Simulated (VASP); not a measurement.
Computed with HSE06 screened hybrid, VASP's PBE PAW potentials (set 64) (plane waves; VASP).

Input for VASP

POSCAR:
```
La36HO53
1
   11.8208521095     0.0000000000     0.0000000000
   -5.9104260547    10.2371572038     0.0000000000
    0.0000000000     0.0000000000    12.3173448209
La O H
36 53 1
Direct
  0.2239561252   0.1150527841   0.3737415265
  0.1138891319   0.2247825661   0.1257530389
  0.2218619728   0.1103417977   0.8769040374
  0.1106221135   0.2218854770   0.6235217644
  0.2188590589   0.4401516207   0.3766236838
  0.1109389945   0.5565063682   0.1243557791
  0.2209847302   0.4444747457   0.8751815995
  0.1105205535   0.5554214226   0.6227235340
  0.2222123361   0.7784863066   0.3759158889
  0.1108894531   0.8885623907   0.1242349771
  0.2220841239   0.7780364100   0.8768130783
  0.1114246138   0.8896337957   0.6226561950
  0.5562840015   0.1109223718   0.3768913958
  0.4440564664   0.2249116600   0.1258541415
  0.5544714656   0.1111995391   0.8779327818
  0.4442405892   0.2217351054   0.6235031757
  0.5546579807   0.4402956968   0.3768880019
  0.4421807484   0.5510850981   0.1176142901
  0.5565503303   0.4443512869   0.8750488724
  0.4442070442   0.5555892481   0.6235565515
  0.5583158687   0.7838862987   0.3804723309
  0.4451216976   0.8879251470   0.1245826328
  0.5553810893   0.7778173728   0.8759073654
  0.4438745448   0.8895720971   0.6248721995
  0.8877812741   0.1109211933   0.3769914103
  0.7774496153   0.2218435136   0.1244163476
  0.8899366916   0.1111088094   0.8778566860
  0.7780605616   0.2226737790   0.6256277330
  0.8890845871   0.4449069172   0.3762642262
  0.7787372592   0.5565682651   0.1243597641
  0.8889914373   0.4448681765   0.8769376904
  0.7780407511   0.5554583225   0.6226708915
  0.8893057551   0.7787260142   0.3760180615
  0.7757714303   0.8877965715   0.1245183237
  0.8891803847   0.7779984865   0.8766094482
  0.7787120513   0.8894777747   0.6248925073
  0.2202338160   0.1074059173   0.1763104195
  0.1056422105   0.2200241513   0.3228238704
  0.9998688834   0.9995825600   0.9986925369
  0.2221908247   0.1111727665   0.6766689810
  0.1104195405   0.2215741224   0.8226276879
  0.9989381506   0.9995172616   0.5015121003
  0.2226371178   0.4502022194   0.1793098662
  0.1106002243   0.5557932613   0.3245898240
  0.0016615373   0.3344420695   0.9997312543
  0.2208602106   0.4445665610   0.6766323700
  0.1100569922   0.5557052022   0.8217131144
  0.0024083173   0.3336928375   0.4988420170
  0.2234939196   0.7788401871   0.1777001016
  0.1114853576   0.8898081331   0.3240064781
  0.9999393675   0.6669719567   0.9989255360
  0.2220148125   0.7772446276   0.6764308977
  0.1110976604   0.8889978822   0.8226896670
  0.0002479430   0.6671410520   0.5003628035
  0.5556906441   0.1109135874   0.1758365576
  0.4474308828   0.2201005377   0.3230006553
  0.3331139437   0.9997508826   0.9987409249
  0.5568050272   0.1116953312   0.6766824403
  0.4444428418   0.2215611567   0.8223521423
  0.3336667731   0.9997039775   0.5018552192
  0.5609675740   0.4502523870   0.1795092923
  0.3347161987   0.3356186311   0.0014028968
  0.5568280499   0.4445981097   0.6763885250
  0.4442976878   0.5554332915   0.8230701557
  0.3358603437   0.3390481917   0.4986826223
  0.5512089754   0.7697877367   0.1829542661
  0.4446418486   0.8893876910   0.3230867480
  0.3336835200   0.6665121288   0.9990825219
  0.5559236947   0.7788331551   0.6776402982
  0.4440689911   0.8897542901   0.8228222028
  0.3384023591   0.6658042063   0.4969770167
  0.8882558311   0.1107485183   0.1755562119
  0.7778008844   0.2226419023   0.3233270591
  0.6646403206   0.9962150320   0.0019185993
  0.8880681419   0.1114795292   0.6767341910
  0.7777914194   0.2222282882   0.8243475163
  0.6634717136   0.9941448250   0.4968106793
  0.8883291463   0.4435582719   0.1774359421
  0.7782189253   0.5557836010   0.3246323306
  0.6659987974   0.3344175905   0.9996497910
  0.8883508934   0.4436841942   0.6758053214
  0.7787353195   0.5556811745   0.8215181817
  0.6645480202   0.3336386166   0.4987921696
  0.8883810965   0.7789008353   0.1776831524
  0.7779344208   0.8894652070   0.3229832899
  0.6658695398   0.6664298801   0.9992626340
  0.8882873932   0.7771173693   0.6763255371
  0.7786661070   0.8895751857   0.8229387169
  0.6605481838   0.6658850642   0.4968215147
  0.4452047714   0.5572364238   0.3199752188
```

**INCAR**
```
AEXX = 0.25
ALGO = Normal
EDIFF = 1E-5
ENCUT = 400
GGA = PE
HFSCREEN = 0.2
ISIF = 0
ISMEAR = 0
ISPIN = 2
ISYM = 0
LASPH = .TRUE.
LCHARG = .FALSE.
LHFCALC = .TRUE.
LMAXMIX = 6
LORBIT = 10
LREAL = Auto
LWAVE = .FALSE.
NELM = 50
NELMIN = 4
NUPDOWN = 1
PREC = Normal
PRECFOCK = Fast
SIGMA = 0.05
SYSTEM = La36HO53
```

**KPOINTS**
```
K-points
0
gamma
1 1 1
```

POTCAR, in this order: La O H (PBE.64 set). Program: vasp_gam. Read from the step before: WAVECAR. The INCAR's line for the spin-polarised start is left out here.

The resulting files:

### OSZICAR
```
       N       E                     dE             d eps       ncg     rms          rms(c)
DAV:   1    -0.873784317964E+03   -0.87378E+03   -0.51911E+01  2848   0.268E+01    0.433E+00
DAV:   2    -0.873667485263E+03    0.11683E+00   -0.31324E+00  3032   0.557E+00    0.281E+00
DAV:   3    -0.873366673905E+03    0.30081E+00   -0.15051E+00  3136   0.319E+00    0.182E+00
DAV:   4    -0.873385313809E+03   -0.18640E-01   -0.31703E-01  3280   0.137E+00    0.134E+00
DAV:   5    -0.873373153460E+03    0.12160E-01   -0.66705E-02  3392   0.674E-01    0.623E-01
DAV:   6    -0.873373247288E+03   -0.93827E-04   -0.17547E-02  3280   0.327E-01    0.348E-01
DAV:   7    -0.873372910269E+03    0.33702E-03   -0.44113E-03  3408   0.193E-01    0.240E-01
DAV:   8    -0.873372906467E+03    0.38021E-05   -0.17081E-03  3448   0.110E-01    0.162E-01
DAV:   9    -0.873372922981E+03   -0.16514E-04   -0.46218E-04  3192   0.674E-02    0.103E-01
DAV:  10    -0.873372934948E+03   -0.11966E-04   -0.12305E-04  2152   0.364E-02    0.651E-02
DAV:  11    -0.873372948253E+03   -0.13305E-04   -0.51041E-05  1776   0.241E-02    0.403E-02
DAV:  12    -0.873372957869E+03   -0.96161E-05   -0.13274E-05  1304   0.196E-02
   1 F= -.87337296E+03 E0= -.87337296E+03  d E =-.314693E-16  mag=     1.0000
```

OUTCAR:
```
------------------------ aborting loop because EDIFF is reached ----------------------------------------
  volume of cell :     1490.55
      direct lattice vectors                 reciprocal lattice vectors
    11.820852110  0.000000000  0.000000000     0.084596270  0.048841684  0.000000000
    -5.910426055 10.237157204  0.000000000     0.000000000  0.097683369  0.000000000
     0.000000000  0.000000000 12.317344821     0.000000000  0.000000000  0.081186328
 POSITION                                       TOTAL-FORCE (eV/Angst)
 -----------------------------------------------------------------------------------
      1.96734      1.17781      4.60350         0.017421      0.196438     -0.197623
      0.01771      2.30113      1.54894         0.101021      0.088867      0.232437
      1.97043      1.12959     10.80113        -0.006118     -0.028195     -0.161750
     -0.00379      2.27148      7.68013         0.032314      0.007924      0.150014
     -0.01438      4.50590      4.63900         0.106321     -0.079566     -0.190001
     -1.97780      5.69704      1.53173         0.066569     -0.038461      0.204829
     -0.01481      4.55016     10.77991        -0.027750      0.008625     -0.155430
     -1.97633      5.68594      7.67030        -0.007599      0.033226      0.147496
     -1.97445      7.96949      4.63029         0.010438     -0.027694     -0.093102
     -3.94097      9.09635      1.53025        -0.020251      0.033648      0.113589
     -1.97330      7.96488     10.80001        -0.026132     -0.001720     -0.201224
     -3.94098      9.10732      7.66947         0.007397     -0.036263      0.106153
      5.92015      1.13553      4.64230        -0.060291      0.000212     -0.196842
      3.91980      2.30246      1.55019        -0.105307      0.098477      0.243988
      5.89709      1.13837     10.81380         0.000706      0.001318     -0.124082
      3.94075      2.26994      7.67990        -0.000634      0.010669      0.136342
      3.95419      4.50738      4.64226        -0.103428     -0.089747     -0.207920
      1.96981      5.64154      1.44870         0.011539     -0.144986      0.205231
      3.95259      4.54889     10.77828         0.029589      0.017123     -0.156894
      1.96714      5.68765      7.68056         0.014409      0.007554      0.100220
      1.96667      8.02477      4.68641         0.019075      0.191836     -0.136037
      0.01370      9.08983      1.53453         0.022834     -0.015401      0.175294
      1.96785      7.96264     10.78885         0.006277      0.004427     -0.153979
     -0.01077      9.10669      7.69677         0.001510     -0.040995      0.115469
      9.83874      1.13552      4.64353         0.045654     -0.017068     -0.228972
      7.87893      2.27105      1.53248         0.006176      0.018635      0.107312
      9.86311      1.13744     10.81286         0.001698     -0.002026     -0.100402
      7.88124      2.27955      7.70607        -0.029786      0.026882      0.132290
      7.88015      4.55458      4.63458        -0.022134      0.046280     -0.140925
      5.91578      5.69768      1.53178        -0.070718     -0.028089      0.209802
      7.87928      4.55419     10.80154        -0.005267      0.010701     -0.140094
      5.91411      5.68631      7.66965         0.002358      0.010824      0.143194
      5.90975      7.97194      4.63154        -0.004562     -0.049346     -0.114063
      3.92302      9.08851      1.53374        -0.016006     -0.016278      0.174957
      5.91257      7.96449     10.79750         0.019225     -0.003199     -0.175860
      3.94785      9.10572      7.69702        -0.007289     -0.061491      0.117060
      1.96854      1.09953      2.17168         0.005809     -0.063726     -0.071512
     -0.05166      2.25242      3.97633        -0.154022     -0.121128      0.090511
      5.91134     10.23288     12.30124        -0.000398      0.001498     -0.016276
      1.96941      1.13809      8.33477        -0.012907      0.048587     -0.029927
     -0.00434      2.26829     10.13259         0.020408      0.023397      0.021476
      5.90073     10.23222      6.17730        -0.028269      0.030603      0.001239
     -0.02913      4.60879      2.20862        -0.133059      0.060684     -0.100644
     -1.97759      5.68974      3.99808        -0.049374      0.018237      0.005384
     -1.95705      3.42374     12.31403         0.014682      0.014522     -0.023881
     -0.01682      4.55110      8.33431         0.019330     -0.004814     -0.002800
     -1.98349      5.68884     10.12132         0.027852     -0.015397      0.049647
     -1.94380      3.41607      6.14441        -0.000903     -0.045153      0.018878
     -1.96139      7.97311      2.18879        -0.012879     -0.008439     -0.052902
     -3.94129      9.10911      3.99090        -0.000336     -0.021094      0.000858
      7.87805      6.82790     12.30411         0.003504      0.004203      0.022425
     -1.96944      7.95678      8.33183         0.048153      0.000292     -0.038911
     -3.94109      9.10081     10.13335         0.003085      0.015938     -0.008728
     -3.94016      6.82963      6.16314        -0.000422     -0.001763      0.009362
      5.91319      1.13544      2.16584        -0.007336     -0.035132     -0.004110
      3.98813      2.25320      3.97851         0.138610     -0.119505      0.088856
     -1.97126     10.23461     12.30184        -0.010357     -0.005519     -0.015722
      5.92174      1.14344      8.33493         0.009645      0.006558     -0.006662
      3.94417      2.26816     10.12919        -0.020422      0.025218      0.037062
     -1.96445     10.23413      6.18152         0.017766      0.019648     -0.005686
      3.96993      4.60930      2.21108         0.116199      0.055262     -0.102584
      1.97298      3.43578      0.01728        -0.006189      0.001563     -0.053135
      3.95442      4.55142      8.33131        -0.034994     -0.006451     -0.001715
      1.96913      5.68606     10.13804         0.002543     -0.031752      0.054444
      1.96624      3.47089      6.14245        -0.001907      0.025400      0.119442
      1.96599      7.88044      2.25351         0.004411      0.044776     -0.005068
     -0.00061      9.10480      3.97957         0.010844      0.025143      0.022703
      0.00505      6.82319     12.30604        -0.013045      0.003623     -0.028345
      1.96826      7.97304      8.34673        -0.002424     -0.009611      0.006731
     -0.00955      9.10855     10.13498         0.018510      0.002707      0.033988
      0.06502      6.81594      6.12144         0.063065     -0.028581     -0.006683
      9.84537      1.13375      2.16239         0.003562     -0.012646      0.013678
      7.87836      2.27922      3.98253         0.011618     -0.030213      0.048587
      1.96856     10.19841      0.02363         0.000381     -0.042522     -0.004477
      9.83883      1.14123      8.33557        -0.004336      0.019274     -0.012812
      7.88069      2.27499     10.15377        -0.006227     -0.013188      0.011583
      1.96698     10.17722      6.11939         0.013107      0.046316      0.042216
      7.87919      4.54078      2.18554         0.011535      0.026715     -0.042678
      5.91429      5.68964      3.99861         0.064565      0.024394      0.018025
      5.89612      3.42349     12.31303        -0.010867      0.014991     -0.024395
      7.87870      4.54206      8.32413         0.018078     -0.045485     -0.021029
      5.92100      5.68860     10.11892        -0.033655     -0.019458      0.059706
      5.88358      3.41551      6.14380         0.000733     -0.029749      0.013172
      5.89779      7.97373      2.18858         0.030605     -0.004118     -0.045808
      3.93873      9.10560      3.97830        -0.039720      0.019089      0.030856
      3.93226      6.82235     12.30826         0.011280      0.006406     -0.028856
      5.90722      7.95547      8.33053        -0.043598      0.023577     -0.040437
      3.94673      9.10672     10.13642        -0.016232      0.002073      0.020316
      3.87258      6.81677      6.11952        -0.059188     -0.035378     -0.000758
      1.96920      5.70452      3.94125         0.003926      0.006990      0.014919
 -----------------------------------------------------------------------------------
    total drift:                               -0.015085      0.005281      0.078333
  FREE ENERGIE OF THE ION-ELECTRON SYSTEM (eV)
  ---------------------------------------------------
  free  energy   TOTEN  =      -873.3729578688 eV

  energy  without entropy=     -873.3729578688  energy(sigma->0) =     -873.37295787

  exchange ACFDT corr.  =         0.00000000  see jH, gK, PRB 81, 115126

 total charge

...
```
(Selected blocks of OUTCAR.)

This is a single-point run with the atoms held fixed, so forces of up to 0.28 eV/Å remain.  The supercell is sampled at Γ alone, which is coarse: total energies, pressure and levels can be off, energies of defects by several tenths of an eV. The run has a spin-polarised start.

The cell is a neutral supercell of hexagonal La2O3 (P-3m1) in which one H atom replaces one O atom (H_O2). The cell's shape comes from a PBE relaxation.
